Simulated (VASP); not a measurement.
# Sr3Ca (Fm-3m) in VASP: notebook

Runs on Sr3Ca. Level: PBEsol. Tasks: single point.

All numbers are computed with VASP 6.6.1; they aren't measurements. Logs are shortened: lines on timing, memory, paths and dates and some standing lists are left out, and cuts for length are marked.

**1. The cell of the first run**

The structure is cubic, space group Fm-3m (No. 225). The conventional cell has a = 9.153 Å, b = 9.153 Å, c = 9.153 Å, α = 90.00°, β = 90.00°, γ = 90.00°. Ca (site symmetry m-3m) has 14 Sr at 3.96 to 4.58 Å within 5.2 Å. Within 5.2 Å of Sr (site symmetry m-3m) lie 8 Sr at 3.96 Å and 6 Ca at 4.58 Å. Within 5.2 Å of Sr (site symmetry -43m) lie 4 Ca at 3.96 Å and 10 Sr at 3.96 to 4.58 Å.

**2. Single point, PBEsol**

INCAR

```
SYSTEM = Sr3Ca
PREC = Accurate ; ENCUT = 520
EDIFF = 1E-6 ; ISMEAR = -1
SIGMA = 0.1 ; LREAL = .False.
LASPH = .True. ; NELM = 80
ALGO = Normal ; ISIF = 2
LWAVE = .False. ; LCHARG = .False.
GGA = PS ; NBANDS = 28
```

KPOINTS

```
regular mesh
0
Gamma
  5 5 5
  0 0 0
```

POSCAR

```
Sr3Ca
1.0
    0.0000000000      4.5767380448      4.5767380448
    4.5767380448      0.0000000000      4.5767380448
    4.5767380448      4.5767380448      0.0000000000
Ca Sr
1 3
Direct
    0.0000000000      0.0000000000      0.0000000000
    0.5000000000      0.5000000000      0.5000000000
    0.2500000000      0.2500000000      0.2500000000
    0.7500000000      0.7500000000      0.7500000000
```

Potentials or basis: VASP PAW PBE potentials, release 64 (Ca_sv, Sr_sv).

Launch:

```console
cat potpaw_PBE.64/Ca_sv/POTCAR potpaw_PBE.64/Sr_sv/POTCAR > POTCAR
mpirun -np 1 vasp_std > vasp.out
```

OUTCAR:

```text
SYSTEM = Sr3Ca
   PREC = Accurate
   ENCUT = 520
   EDIFF = 1E-6
   ISMEAR = -1
   LREAL = .False.
   LASPH = .True.
   NELM = 80
   ISIF = 2
   GGA = PS

 ion  position               nearest neighbor table
   1  0.000  0.000  0.000-   3 3.96   4 3.96   4 3.96   4 3.96   4 3.96   3 3.96   3 3.96   3 3.96

   2  0.500  0.500  0.500-   3 3.96   4 3.96   3 3.96   3 3.96   3 3.96   4 3.96   4 3.96   4 3.96

   3  0.250  0.250  0.250-   1 3.96   2 3.96   1 3.96   1 3.96   1 3.96   2 3.96   2 3.96   2 3.96
                             4 4.58   4 4.58   4 4.58   4 4.58   4 4.58   4 4.58
   4  0.750  0.750  0.750-   1 3.96   2 3.96   2 3.96   2 3.96   2 3.96   1 3.96   1 3.96   1 3.96
                             3 4.58   3 4.58   3 4.58   3 4.58   3 4.58   3 4.58

  LATTYP: Found a face centered cubic cell.
 ALAT       =     9.1534760896

  Lattice vectors:

 A1 = (   0.0000000000,   4.5767380448,   4.5767380448)
 A2 = (   4.5767380448,   0.0000000000,   4.5767380448)
 A3 = (   4.5767380448,   4.5767380448,   0.0000000000)

Analysis of symmetry for initial positions (statically):
=====================================================================
 Subroutine PRICEL returns:
 Original cell was already a primitive cell.

 Routine SETGRP: Setting up the symmetry group for a
 face centered cubic supercell.

 Subroutine GETGRP returns: Found 48 space group operations
 (whereof 48 operations were pure point group operations)
 out of a pool of 48 trial point group operations.

The static configuration has the point symmetry O_h .

Analysis of symmetry for dynamics (positions and initial velocities):
=====================================================================
 Subroutine PRICEL returns:
 Original cell was already a primitive cell.

 Routine SETGRP: Setting up the symmetry group for a
 face centered cubic supercell.

 Subroutine GETGRP returns: Found 48 space group operations
 (whereof 48 operations were pure point group operations)
 out of a pool of 48 trial point group operations.

The dynamic configuration has the point symmetry O_h .

 Subroutine INISYM returns: Found 48 space group operations
 (whereof 48 operations are pure point group operations),
 and found     1 'primitive' translations

----------------------------------------------------------------------------------------

                                     Primitive cell

  volume of cell :     191.7336

  direct lattice vectors                    reciprocal lattice vectors
     0.000000000  4.576738045  4.576738045    -0.109248114  0.109248114  0.109248114
     4.576738045  0.000000000  4.576738045     0.109248114 -0.109248114  0.109248114
     4.576738045  4.576738045  0.000000000     0.109248114  0.109248114 -0.109248114

  length of vectors
     6.472485014  6.472485014  6.472485014     0.189223284  0.189223284  0.189223284

  position of ions in fractional coordinates (direct lattice)
     0.000000000  0.000000000  0.000000000
     0.500000000  0.500000000  0.500000000
     0.250000000  0.250000000  0.250000000
     0.750000000  0.750000000  0.750000000

  ion indices of the primitive-cell ions
   primitive index   ion index
                 1           1
                 2           2
                 3           3
                 4           4

----------------------------------------------------------------------------------------

 KPOINTS: regular mesh

Automatic generation of k-mesh.
 Grid dimensions read from file:
 generate k-points for:    5    5    5

 Generating k-lattice:

  Cartesian coordinates                     Fractional coordinates (reciprocal lattice)
    -0.021849623  0.021849623  0.021849623     0.200000000  0.000000000  0.000000000
     0.021849623 -0.021849623  0.021849623     0.000000000  0.200000000  0.000000000
     0.021849623  0.021849623 -0.021849623     0.000000000  0.000000000  0.200000000

  Length of vectors
     0.037844657  0.037844657  0.037844657

  Shift w.r.t. Gamma in fractional coordinates (k-lattice)
     0.000000000  0.000000000  0.000000000

 Subroutine IBZKPT returns following result:
 ===========================================

 Found     10 irreducible k-points:

 Following reciprocal coordinates:
            Coordinates               Weight
  0.000000  0.000000  0.000000      1.000000
  0.200000  0.000000  0.000000      8.000000
  0.400000  0.000000  0.000000      8.000000
  0.200000  0.200000  0.000000      6.000000
  0.400000  0.200000  0.000000     24.000000
 -0.400000  0.200000  0.000000     24.000000
 -0.200000  0.200000  0.000000     12.000000
  0.400000  0.400000  0.000000      6.000000
 -0.400000  0.400000  0.000000     12.000000
 -0.400000  0.400000  0.200000     24.000000
   k-points           NKPTS =     10   k-points in BZ     NKDIM =     10   number of bands    NBANDS=     28
   number of dos      NEDOS =    301   number of ions     NIONS =      4
   total plane-waves  NPLWV = 110592
   dimension x,y,z NGX =    48 NGY =   48 NGZ =   48
   dimension x,y,z NGXF=    96 NGYF=   96 NGZF=   96
   ions per type =               1   3
   NGX,Y,Z   is equivalent  to a cutoff of  12.33, 12.33, 12.33 a.u.
   NGXF,Y,Z  is equivalent  to a cutoff of  24.66, 24.66, 24.66 a.u.
 SYSTEM =  Sr3Ca
   PREC   = accura    normal or accurate (medium, high low for compatibility)
   ISTART =      0    job   : 0-new  1-cont  2-samecut
   ICHARG =      2    charge: 1-file 2-atom 10-const
   ISPIN  =      1    spin polarized calculation?
   LNONCOLLINEAR =      F non collinear calculations
   LSORBIT =      F    spin-orbit coupling
   LASPH  =      T    aspherical Exc in radial PAW
   ENCUT  =  520.0 eV  38.22 Ry    6.18 a.u.  12.03 12.03 12.03*2*pi/ulx,y,z
   NELM   =     80;   NELMIN=  2; NELMDL= -5     # of ELM steps
   EDIFF  = 0.1E-05   stopping-criterion for ELM
   LREAL  =      F    real-space projection
   EDIFFG = 0.1E-04   stopping-criterion for IOM
   NSW    =      0    number of steps for IOM
   IBRION =     -1    ionic relax: 0-MD 1-quasi-New 2-CG
   NFREE  =      0    steps in history (QN), initial steepest desc. (CG)
   ISIF   =      2    stress and relaxation
   ISYM   =      2    0-nonsym 1-usesym 2-fastsym
   POTIM  = 0.5000    time-step for ionic-motion
   TEBEG  =    0.0;   TEEND  =   0.0 temperature during run
   PSTRESS=    0.0 pullay stress
   NELECT =      40.0000    total number of electrons
   NUPDOWN=      -1.0000    fix difference up-down
   EMIN   =  10.00;   EMAX   =-10.00  energy-range for DOS
   EFERMI =   0.00;   METHOD = LEGACY
   ISMEAR =    -1;   SIGMA  =   0.10  broadening in eV -4-tet -1-fermi 0-gaus
   EFERMI_NEDOS =   21; number of points for ismear=-14 and -15
   IALGO  =     38    algorithm
   IMIX   =      4    mixing-type and parameters
     AMIX     =   0.40;   BMIX     =  1.00
     AMIX_MAG =   1.60;   BMIX_MAG =  1.00
  volume/ion in A,a.u.               =      47.93       323.47
  Fermi-wavevector in a.u.,A,eV,Ry     =   0.970947  1.834823 12.826725  0.942738
  Thomas-Fermi vector in A             =   2.101124
   LORBIT       =      0    0 simple, 1 ext, 2 COOP (PROOUT), +10 PAW based schemes
   GGA     = PS    functional components
   LHFCALC =     F    Hartree Fock is set to
   AEXX    =    0.0000 exact exchange contribution
   IVDW    =     0    specifies the selected vdW correction
   LEPSILON=     F    determine dielectric tensor
   LRPA    =     F    only Hartree local field effects (RPA)
 non-spin polarized calculation
  energy-cutoff  :      520.00
  volume of cell :      191.73
 maximum number of plane-waves:      5194
   NGX = 25   NGY = 25   NGZ = 25

 number of electron      40.0000002 magnetization

 Free energy of the ion-electron system (eV)
  ---------------------------------------------------
  ext. energy  EPLUGINS =         0.00000000
  ---------------------------------------------------
  free energy    TOTEN  =        -7.67354893 eV

  energy without entropy =       -7.50197520  energy(sigma->0) =       -7.58776206

 E-fermi :   1.8282     XC(G=0):  -7.7562

 val. band max:        1.8187346068   @ k =  -0.2000   0.2000   0.0000
 cond. band min:       1.8595298469   @ k =   0.4000   0.0000   0.0000
 fundamental gap:      0.0407952401
 Fermi energy:         1.8281586941

 k-point     1 :       0.0000    0.0000    0.0000
  band No.  band energies     occupation
      1     -40.1688      2.00000
      2     -34.4498      2.00000
      3     -34.3994      2.00000
      4     -34.3976      2.00000
      5     -21.2316      2.00000
      6     -21.2316      2.00000
[... 20 lines left out ...]
     27       4.2431      0.00000
     28       4.2431      0.00000

 k-point     2 :       0.2000    0.0000    0.0000
  band No.  band energies     occupation
      1     -40.1688      2.00000
      2     -34.4480      2.00000
      3     -34.4000      2.00000
      4     -34.3988      2.00000
      5     -21.2317      2.00000
      6     -21.2317      2.00000
[... 20 lines left out ...]
     27       4.0309      0.00000
     28       4.4054      0.00000

 k-point     3 :       0.4000    0.0000    0.0000
  band No.  band energies     occupation
      1     -40.1688      2.00000
      2     -34.4450      2.00000
      3     -34.4017      2.00000
      4     -34.4001      2.00000
      5     -21.2318      2.00000
      6     -21.2318      2.00000
[... 20 lines left out ...]
     27       3.4327      0.00000
     28       3.4327      0.00000

 k-point     4 :       0.2000    0.2000    0.0000
  band No.  band energies     occupation
      1     -40.1688      2.00000
      2     -34.4475      2.00000
      3     -34.4000      2.00000
      4     -34.3993      2.00000
      5     -21.2317      2.00000
      6     -21.2317      2.00000
[... 144 lines left out ...]
     27       4.0021      0.00000
     28       4.0021      0.00000

 k-point     9 :      -0.4000    0.4000    0.0000
  band No.  band energies     occupation
      1     -40.1688      2.00000
      2     -34.4426      2.00000
      3     -34.4027      2.00000
      4     -34.4015      2.00000
      5     -21.2319      2.00000
      6     -21.2319      2.00000
[... 20 lines left out ...]
     27       3.7022      0.00000
     28       3.7272      0.00000

 k-point    10 :      -0.4000    0.4000    0.2000
  band No.  band energies     occupation
      1     -40.1688      2.00000
      2     -34.4431      2.00000
      3     -34.4021      2.00000
      4     -34.4017      2.00000
      5     -21.2319      2.00000
      6     -21.2318      2.00000
[... 20 lines left out ...]
     27       3.5551      0.00000
     28       3.7565      0.00000

------------------------ aborting loop because EDIFF is reached ----------------------------------------

  FORCE on cell =-STRESS in cart. coord.  units (eV):
  Direction    XX          YY          ZZ          XY          YZ          ZX
  --------------------------------------------------------------------------------------
  -------------------------------------------------------------------------------------
  Total        0.1349216      0.1349216      0.1349216     -0.0000000      0.0000000     -0.0000000
  in kB        1.1274413      1.1274413      1.1274413     -0.0000000      0.0000000     -0.0000000
  external PRESSURE =       1.1274413 kB  Pullay stress =       0.0000000 kB

 VOLUME and BASIS-vectors are now :
 -----------------------------------------------------------------------------
  energy-cutoff  :      520.00
  volume of cell :      191.73
      direct lattice vectors                 reciprocal lattice vectors
     0.000000000  4.576738045  4.576738045    -0.109248114  0.109248114  0.109248114
     4.576738045  0.000000000  4.576738045     0.109248114 -0.109248114  0.109248114
     4.576738045  4.576738045  0.000000000     0.109248114  0.109248114 -0.109248114

 POSITION                                       TOTAL-FORCE (eV/Angst)
 -----------------------------------------------------------------------------------
      0.00000      0.00000      0.00000         0.000000      0.000000      0.000000
      4.57674      4.57674      4.57674         0.000000      0.000000      0.000000
      2.28837      2.28837      2.28837        -0.000000     -0.000000     -0.000000
      6.86511      6.86511      6.86511         0.000000     -0.000000      0.000000
 -----------------------------------------------------------------------------------
    total drift:                               -0.000000     -0.000000     -0.000000

  FREE ENERGIE OF THE ION-ELECTRON SYSTEM (eV)
  ---------------------------------------------------
  free  energy   TOTEN  =        -7.6735489261 eV

  energy  without entropy=       -7.5019752031  energy(sigma->0) =       -7.58776206
```

Run time: 54 s. Hardware: 1 thread of Intel Xeon Platinum 8259CL at 2.50GHz (Skylake/Cascade Lake), shared host; peak memory 0.33 GiB.

Results:

```yaml
Free_energy: -7.6735 eV
Pressure: 0.1 GPa
Band_gap_on_the_k_mesh: zero (bands 20 and 21 overlap by 0.26 eV)
```

Caveat: the PAW data sets were made with another functional, which shifts forces and pressure a little.

**3. Single point, PBEsol**

This run uses another cell than the first one, of 48.42 Å³/atom.

INCAR

```
SYSTEM = Sr3Ca
PREC     = Accurate       ! precision mode
ENCUT    = 520            ! plane-wave cutoff, eV
EDIFF    = 1E-7           ! SCF threshold, eV
ISMEAR   = -1             ! smearing method
SIGMA    = 0.1            ! smearing width, eV
LREAL    = .FALSE.        ! projectors in reciprocal space
LASPH    = .TRUE.         ! aspherical terms in the spheres
NELM     = 60             ! most SCF steps
ALGO     = Normal         ! electronic algorithm
ISIF     = 2              ! what is computed and relaxed
LWAVE    = .FALSE.        ! write WAVECAR
LCHARG   = .TRUE.         ! write CHGCAR
GGA      = PS             ! functional
LELF     = .TRUE.         ! ELF
LVHAR    = .TRUE.       
NBANDS   = 28             ! bands
```

KPOINTS

```
regular mesh
0
G
  5 5 5
  0 0 0
```

POSCAR

```
Sr3Ca
1.0
    0.0000000000      4.5920963413      4.5920963413
    4.5920963413      0.0000000000      4.5920963413
    4.5920963413      4.5920963413      0.0000000000
Ca Sr
1 3
Direct
    0.0000000000      0.0000000000      0.0000000000
    0.5000000000      0.5000000000      0.5000000000
    0.2500000000      0.2500000000      0.2500000000
    0.7500000000      0.7500000000      0.7500000000
```

Potentials or basis: VASP PAW PBE potentials, release 64 (Ca_sv, Sr_sv).

Launch:

```console
cat potpaw_PBE.64/Ca_sv/POTCAR potpaw_PBE.64/Sr_sv/POTCAR > POTCAR
mpirun -np 1 vasp_std > vasp.out
```

Wall time 69 s (1 thread of Intel Xeon Platinum 8259CL at 2.50GHz (Skylake/Cascade Lake), shared host); peak memory 0.33 GiB.

Results (log left out):

| Property | Result |
| --- | --- |
| Free energy | -7.6742 eV |
| Pressure | 0.0 GPa |
| Band gap on the k mesh | zero (bands 20 and 21 overlap by 0.25 eV) |

Levels at points of the mesh, in eV from the Fermi level:
```
           k point  band 18  band 19  band 20  band 21  band 22  band 23
(0.00, 0.00, 0.00)    -0.15    -0.15     0.25     0.25     0.25     0.52
```

Caveat: the PAW data sets were made with another functional, which shifts forces and pressure a little.

**4. Single point, PBEsol**

This run uses another cell than the first one, of 48.90 Å³/atom.

INCAR

```
SYSTEM = Sr3Ca
ALGO = Normal
EDIFF = 1E-7
ENCUT = 520
GGA = PS
ISIF = 2
ISMEAR = -1
LASPH = .TRUE.
LCHARG = .FALSE.
LREAL = .FALSE.
LWAVE = .FALSE.
NBANDS = 28
NELM = 100
PREC = Accurate
SIGMA = 0.1
```

KPOINTS

```
k-points
0
G
  5 5 5
  0 0 0
```

POSCAR

```
Sr3Ca
1.0
    0.0000000000      4.6073525874      4.6073525874
    4.6073525874      0.0000000000      4.6073525874
    4.6073525874      4.6073525874      0.0000000000
Ca Sr
1 3
Direct
    0.0000000000      0.0000000000      0.0000000000
    0.5000000000      0.5000000000      0.5000000000
    0.2500000000      0.2500000000      0.2500000000
    0.7500000000      0.7500000000      0.7500000000
```

Launch:

```console
cat potpaw_PBE.64/Ca_sv/POTCAR potpaw_PBE.64/Sr_sv/POTCAR > POTCAR
mpirun -np 1 vasp_std > vasp.out
```

Run time: 62 s. Hardware: 1 thread of Intel Xeon Platinum 8259CL at 2.50GHz (Skylake/Cascade Lake), shared host; peak memory 0.33 GiB.

It converged, with:

| Item | Value |
| --- | --- |
| Free energy | -7.6733 eV |
| Pressure | -0.1 GPa |
| Band gap on the k mesh | zero (bands 20 and 21 overlap by 0.24 eV) |

Levels at points of the mesh, in eV from the Fermi level:
```
           k point  band 18  band 19  band 20  band 21  band 22  band 23
(0.00, 0.00, 0.00)    -0.14    -0.14     0.24     0.24     0.24     0.51
```

Caveat: the PAW data sets were made with another functional, which shifts forces and pressure a little.

**5. Summary**

```tsv
cell	gap on the mesh (eV)	pressure (GPa)
a = 6.472 Å, angles 60.0°, 4 atoms	none	0.1
a = 6.494 Å, angles 60.0°, 4 atoms	none	0.0
a = 6.516 Å, angles 60.0°, 4 atoms	none	-0.1
```

Alike in all rows: task single point; level PBEsol; potentials or basis VASP PAW PBE potentials, release 64 (Ca_sv, Sr_sv); no spin polarisation; k mesh 5 × 5 × 5; cutoff (eV) 520; smearing fermi-dirac 0.1 eV.

Caveats: the PAW data sets were made with another functional, which shifts forces and pressure a little.

Total energies depend on the potentials used, so only differences within one code and one set of settings carry meaning.

The gap in the log of VASP goes by the Fermi energy; the results here count the filled bands.